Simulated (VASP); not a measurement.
# ZrAs (R-3m) in VASP: relaxation of cell and atoms with r2SCAN

Aim: the relaxation of cell and atoms of ZrAs with r2SCAN.

Everything below comes from runs of VASP 6.6.1. Logs are shortened: lines on timing, memory, paths and dates and some standing lists are left out, and cuts for length are marked.

## Step 1: The cell of the first run

Symmetry: R-3m, No. 166, trigonal system. The conventional cell has a = 3.295 Å, b = 3.295 Å, c = 25.759 Å, α = 90.00°, β = 90.00°, γ = 120.00°. Within 3.6 Å of As (site symmetry 3m) lie 9 As at 2.71 to 3.29 Å and 3 Zr at 3.00 Å. Within 3.7 Å of Zr (site symmetry 3m) lie 9 Zr at 2.77 to 3.29 Å and 3 As at 3.00 Å.

## Step 2: Relaxation of cell and atoms, r2SCAN

Contents of POSCAR:

```
ZrAs
1.0
    1.6473680000      2.8533190000      0.0000000000
   -1.6473680000      2.8533190000      0.0000000000
    0.0000000000     -1.9022130000      8.5862870000
As Zr
2 2
Direct
    0.3708000000      0.3708000000      0.1124000000
    0.6292000000      0.6292000000      0.8876000000
    0.1276000000      0.1276000000      0.3828000000
    0.8724000000      0.8724000000      0.6172000000
```

Contents of INCAR.step1:

```
ALGO = Normal ; EDIFF = 1E-4
ENCUT = 600 ; GGA = PE
ISMEAR = 0 ; LASPH = True
LCHARG = False ; LREAL = False
LUSENCCL = False ; LWAVE = True
NELM = 100 ; PREC = Accurate
SIGMA = 0.0341
```

Contents of INCAR.step2:

```
ALGO = Normal ; EDIFF = 1E-6
EDIFFG = -0.01 ; ENCUT = 600
IBRION = 2 ; ISIF = 3
ISMEAR = 0 ; ISTART = 1
LASPH = True ; LCHARG = False
LMIXTAU = True ; LREAL = False
LUSENCCL = False ; LWAVE = False
METAGGA = R2SCAN ; NELM = 100
NSW = 100 ; PREC = Accurate
SIGMA = 0.0341
```

Contents of KPOINTS:

```
k-points
0
Gamma
  7 7 7
```

Potentials or basis: VASP PAW PBE potentials, release 64 (As, Zr_sv).

On the command line:

```bash
cat potpaw_PBE.64/As/POTCAR potpaw_PBE.64/Zr_sv/POTCAR > POTCAR
cp INCAR.step1 INCAR
mpirun -np 1 vasp_std > vasp.out
cp INCAR.step2 INCAR
mpirun -np 1 vasp_std > vasp.out
```

OUTCAR:

```text
EDIFF = 1E-6
   EDIFFG = -0.01
   ENCUT = 600
   IBRION = 2
   ISIF = 3
   ISMEAR = 0
   ISTART = 1
   LASPH = True
   LREAL = False
   METAGGA = R2SCAN
   NELM = 100
   NSW = 100
   PREC = Accurate

 ion  position               nearest neighbor table
   1  0.371  0.371  0.112-   2 2.71   2 2.71   2 2.71   3 3.00   3 3.00   3 3.00
   2  0.629  0.629  0.888-   1 2.71   1 2.71   1 2.71   4 3.00   4 3.00   4 3.00
   3  0.128  0.128  0.383-   4 2.77   4 2.77   4 2.77   1 3.00   1 3.00   1 3.00
   4  0.872  0.872  0.617-   3 2.77   3 2.77   3 2.77   2 3.00   2 3.00   2 3.00

  LATTYP: Found a trigonal (rhomboedric) cell.
 ALAT       =     8.7944726048
 COS(alpha) =     0.9298235094

  Lattice vectors:

 A1 = (   1.6473680000,   0.9511060000,   8.5862870000)
 A2 = (  -1.6473680000,   0.9511060000,   8.5862870000)
 A3 = (   0.0000000000,  -1.9022130000,   8.5862870000)

Analysis of symmetry for initial positions (statically):
=====================================================================
 Subroutine PRICEL returns:
 Original cell was already a primitive cell.

 Routine SETGRP: Setting up the symmetry group for a
 trigonal (rhombohedral) supercell.

 Subroutine GETGRP returns: Found 12 space group operations
 (whereof 12 operations were pure point group operations)
 out of a pool of 12 trial point group operations.

The static configuration has the point symmetry D_3d.

Analysis of symmetry for dynamics (positions and initial velocities):
=====================================================================
 Subroutine PRICEL returns:
 Original cell was already a primitive cell.

 Routine SETGRP: Setting up the symmetry group for a
 trigonal (rhombohedral) supercell.

 Subroutine GETGRP returns: Found 12 space group operations
 (whereof 12 operations were pure point group operations)
 out of a pool of 12 trial point group operations.

The dynamic configuration has the point symmetry D_3d.

 Subroutine INISYM returns: Found 12 space group operations
 (whereof 12 operations are pure point group operations),
 and found     1 'primitive' translations

----------------------------------------------------------------------------------------

                                     Primitive cell

  volume of cell :      80.7191

  direct lattice vectors                    reciprocal lattice vectors
     1.647368000  2.853319000  0.000000000     0.303514455  0.175234525  0.038821599
    -1.647368000  2.853319000  0.000000000    -0.303514455  0.175234525  0.038821599
     0.000000000 -1.902213000  8.586287000     0.000000000 -0.000000000  0.116464777

  length of vectors
     3.294730739  3.294730739  8.794472056     0.352612081  0.352612081  0.116464777

  position of ions in fractional coordinates (direct lattice)
     0.370800000  0.370800000  0.112400000
     0.629200000  0.629200000  0.887600000
     0.127600000  0.127600000  0.382800000
     0.872400000  0.872400000  0.617200000

  ion indices of the primitive-cell ions
   primitive index   ion index
                 1           1
                 2           2
                 3           3
                 4           4

----------------------------------------------------------------------------------------

 KPOINTS: k-points

Automatic generation of k-mesh.
 Grid dimensions read from file:
 generate k-points for:    7    7    7

 Generating k-lattice:

  Cartesian coordinates                     Fractional coordinates (reciprocal lattice)
     0.043359208  0.025033504  0.005545943     0.142857143 -0.000000000  0.000000000
    -0.043359208  0.025033504  0.005545943    -0.000000000  0.142857143  0.000000000
     0.000000000 -0.000000000  0.016637825     0.000000000  0.000000000  0.142857143

  Length of vectors
     0.050373154  0.050373154  0.016637825

  Shift w.r.t. Gamma in fractional coordinates (k-lattice)
     0.000000000  0.000000000  0.000000000

 Subroutine IBZKPT returns following result:
 ===========================================

 Found     44 irreducible k-points:

 Following reciprocal coordinates:
            Coordinates               Weight
  0.000000  0.000000  0.000000      1.000000
  0.142857  0.000000  0.000000      6.000000
  0.285714  0.000000  0.000000      6.000000
  0.428571  0.000000  0.000000      6.000000
  0.142857  0.142857  0.000000      6.000000
  0.285714  0.142857  0.000000     12.000000
[... 16 lines left out ...]
  0.142857  0.142857  0.142857      6.000000
  0.285714  0.142857  0.142857     12.000000
 [... further k-points ...]
   k-points           NKPTS =     44   k-points in BZ     NKDIM =     44   number of bands    NBANDS=     21
   number of dos      NEDOS =    301   number of ions     NIONS =      4
   total plane-waves  NPLWV =  54880
   dimension x,y,z NGX =    28 NGY =   28 NGZ =   70
   dimension x,y,z NGXF=    56 NGYF=   56 NGZF=  140
   ions per type =               2   2
   NGX,Y,Z   is equivalent  to a cutoff of  14.13, 14.13, 13.23 a.u.
   NGXF,Y,Z  is equivalent  to a cutoff of  28.26, 28.26, 26.46 a.u.
 SYSTEM =  unknown system
   PREC   = accura    normal or accurate (medium, high low for compatibility)
   ISTART =      1    job   : 0-new  1-cont  2-samecut
   ICHARG =      0    charge: 1-file 2-atom 10-const
   ISPIN  =      1    spin polarized calculation?
   LNONCOLLINEAR =      F non collinear calculations
   LSORBIT =      F    spin-orbit coupling
   LASPH  =      T    aspherical Exc in radial PAW
   ENCUT  =  600.0 eV  44.10 Ry    6.64 a.u.   6.58  6.58 17.56*2*pi/ulx,y,z
   NELM   =    100;   NELMIN=  2; NELMDL=  0     # of ELM steps
   EDIFF  = 0.1E-05   stopping-criterion for ELM
   LREAL  =      F    real-space projection
   EDIFFG = -.1E-01   stopping-criterion for IOM
   NSW    =    100    number of steps for IOM
   IBRION =      2    ionic relax: 0-MD 1-quasi-New 2-CG
   NFREE  =      1    steps in history (QN), initial steepest desc. (CG)
   ISIF   =      3    stress and relaxation
   ISYM   =      2    0-nonsym 1-usesym 2-fastsym
   POTIM  = 0.5000    time-step for ionic-motion
   TEBEG  =    0.0;   TEEND  =   0.0 temperature during run
   PSTRESS=    0.0 pullay stress
   NELECT =      34.0000    total number of electrons
   NUPDOWN=      -1.0000    fix difference up-down
   EMIN   =  10.00;   EMAX   =-10.00  energy-range for DOS
   EFERMI =   0.00;   METHOD = LEGACY
   ISMEAR =     0;   SIGMA  =   0.03  broadening in eV -4-tet -1-fermi 0-gaus
   EFERMI_NEDOS =   21; number of points for ismear=-14 and -15
   IALGO  =     38    algorithm
   IMIX   =      4    mixing-type and parameters
     AMIX     =   0.40;   BMIX     =  1.00
     AMIX_MAG =   1.60;   BMIX_MAG =  1.00
  volume/ion in A,a.u.               =      20.18       136.18
  Fermi-wavevector in a.u.,A,eV,Ry     =   1.227182  2.319038 20.490047  1.505976
  Thomas-Fermi vector in A             =   2.362155
   LORBIT       =      0    0 simple, 1 ext, 2 COOP (PROOUT), +10 PAW based schemes
   METAGGA = R2SCAN    functional components
   LHFCALC =     F    Hartree Fock is set to
   AEXX    =    0.0000 exact exchange contribution
   IVDW    =     0    specifies the selected vdW correction
   LEPSILON=     F    determine dielectric tensor
   LRPA    =     F    only Hartree local field effects (RPA)
 conjugate gradient relaxation of ions
 non-spin polarized calculation
 Gauss-broadening in eV      SIGMA  =   0.03
  energy-cutoff  :      600.00
  volume of cell :       80.72
 maximum number of plane-waves:      2731
   NGX = 13   NGY = 13   NGZ = 35

--------------------------------------- Ionic step        1  -------------------------------------------

 number of electron      34.0000000 magnetization

 Free energy of the ion-electron system (eV)
  ---------------------------------------------------
  ext. energy  EPLUGINS =         0.00000000
  ---------------------------------------------------
  free energy    TOTEN  =       -74.49151494 eV

  energy without entropy =      -74.48817943  energy(sigma->0) =      -74.48984719

------------------------ aborting loop because EDIFF is reached ----------------------------------------

  FORCE on cell =-STRESS in cart. coord.  units (eV):
  Direction    XX          YY          ZZ          XY          YZ          ZX
  --------------------------------------------------------------------------------------
  -------------------------------------------------------------------------------------
  Total        2.9871748      2.9871621      3.6364821      0.0000000     -0.0000001      0.0000000
  in kB       59.2918315     59.2915790     72.1798010      0.0000000     -0.0000028      0.0000000
  external PRESSURE =      63.5877371 kB  Pullay stress =       0.0000000 kB
[... 95 lines left out ...]
  FREE ENERGIE OF THE ION-ELECTRON SYSTEM (eV)
  ---------------------------------------------------
  free  energy   TOTEN  =       -75.4055074191 eV

  energy  without entropy=      -75.4043792515  energy(sigma->0) =      -75.40494334

[... ionic steps 4 to 8 ...]

--------------------------------------- Ionic step        9  -------------------------------------------

 number of electron      34.0000000 magnetization

------------------------ aborting loop because EDIFF is reached ----------------------------------------

  FORCE on cell =-STRESS in cart. coord.  units (eV):
  Direction    XX          YY          ZZ          XY          YZ          ZX
  --------------------------------------------------------------------------------------
  -------------------------------------------------------------------------------------
  Total       -0.0664483     -0.0664480     -0.0359888      0.0000000      0.0000000      0.0000000
  in kB       -1.2719554     -1.2719499     -0.6888984      0.0000000      0.0000000      0.0000000
  external PRESSURE =      -1.0776012 kB  Pullay stress =       0.0000000 kB
[... 61 lines left out ...]
  energy  without entropy=      -75.5779217515  energy(sigma->0) =      -75.57855811

--------------------------------------- Ionic step       11  -------------------------------------------

 number of electron      34.0000001 magnetization

 Free energy of the ion-electron system (eV)
  ---------------------------------------------------
  ext. energy  EPLUGINS =         0.00000000
  ---------------------------------------------------
  free energy    TOTEN  =       -75.57929095 eV

  energy without entropy =      -75.57797693  energy(sigma->0) =      -75.57863394

 E-fermi :   7.4868     XC(G=0): -11.6751

 val. band max:        7.4735793546   @ k =   0.1429   0.1429   0.0000
 cond. band min:       7.5071311117   @ k =   0.1429   0.1429   0.1429
 fundamental gap:      0.0335517571
 Fermi energy:         7.4868129819

 k-point     1 :       0.0000    0.0000    0.0000
  band No.  band energies     occupation
      1     -42.8129      2.00000
      2     -42.7241      2.00000
      3     -20.4547      2.00000
      4     -19.9353      2.00000
      5     -19.8739      2.00000
      6     -19.8739      2.00000
[... 550 lines left out ...]
      5     -20.0535      2.00000
      6     -19.9256      2.00000
[... 13 lines left out ...]
     20       9.2847      0.00000
     21       9.8759      0.00000

 [... further k-points ...]

------------------------ aborting loop because EDIFF is reached ----------------------------------------

  FORCE on cell =-STRESS in cart. coord.  units (eV):
  Direction    XX          YY          ZZ          XY          YZ          ZX
  --------------------------------------------------------------------------------------
  -------------------------------------------------------------------------------------
  Total        0.0391979      0.0391977      0.0062066      0.0000000     -0.0000000      0.0000000
  in kB        0.7513100      0.7513067      0.1189633      0.0000000     -0.0000000      0.0000000
  external PRESSURE =       0.5405267 kB  Pullay stress =       0.0000000 kB
[... 19 lines left out ...]
  FREE ENERGIE OF THE ION-ELECTRON SYSTEM (eV)
  ---------------------------------------------------
  free  energy   TOTEN  =       -75.5792909453 eV

  energy  without entropy=      -75.5779769256  energy(sigma->0) =      -75.57863394

 reached required accuracy - stopping structural energy minimisation
```

Run time: 15 min. Hardware: 1 × NVIDIA H100 80GB with 1 thread of AMD EPYC 7R13 (Zen 3), shared host; peak memory 1.3 GiB.

Results:

```yaml
Free_energy: -75.5793 eV
Relaxed_volume: 20.90 Å³/atom
Relaxed_cell: a = 3.348 Å, b = 3.348 Å, c = 8.824 Å, α = 100.94°, β = 100.94°, γ = 60.00°
Space_group_after_relaxing_to_0.1_Å: R-3m (No. 166)
Energy_gained_by_relaxing: 271.9 meV/atom
Ionic_steps: 11
Pressure_after_relaxing: 0.1 GPa
Largest_force_after_relaxing: 0.008 eV/Å
Band_gap_on_the_k_mesh: zero (bands 17 and 18 overlap by 1.38 eV)
```

Forces on the atoms (eV/Å):
```
As   0.000  0.000 -0.005
As   0.000  0.000  0.005
Zr   0.000  0.000 -0.008
Zr   0.000  0.000  0.008
```

The path:
```csv
step,energy change (eV),largest force (eV/Å),pressure (GPa),volume (Å³)
1,0.0000,4.4972,6.36,80.72
2,-0.8861,0.3725,-7.35,90.44
3,-0.9140,0.7774,-5.99,88.86
4,-1.0428,0.5606,3.70,81.08
5,-1.0865,0.0666,-0.04,83.49
6,-1.0865,0.0582,0.12,83.38
7,-1.0873,0.0484,0.08,83.49
8,-1.0874,0.0423,0.07,83.56
9,-1.0877,0.0284,-0.11,83.70
10,-1.0877,0.0236,-0.15,83.75
11,-1.0878,0.0080,0.05,83.59
```

Final structure:
```
As Zr
1.0
     1.67417    2.89975    0.00000
    -1.67417    2.89975    0.00000
     0.00000   -1.93317    8.60921
As Zr
2 2
Direct
  0.37221 0.37221 0.11663
  0.62779 0.62779 0.88337
  0.11843 0.11843 0.35528
  0.88157 0.88157 0.64472
```

Levels at points of the mesh, in eV from the Fermi level:
| k point | band 15 | band 16 | band 17 | band 18 | band 19 | band 20 |
| --- | --- | --- | --- | --- | --- | --- |
| (0.00, 0.00, 0.00) | 0.33 | 0.86 | 0.86 | 1.25 | 2.57 | 2.57 |

Caveat: the PAW data sets were made with another functional, which shifts forces and pressure a little.

The gap in the log of VASP goes by the Fermi energy; the results here count the filled bands.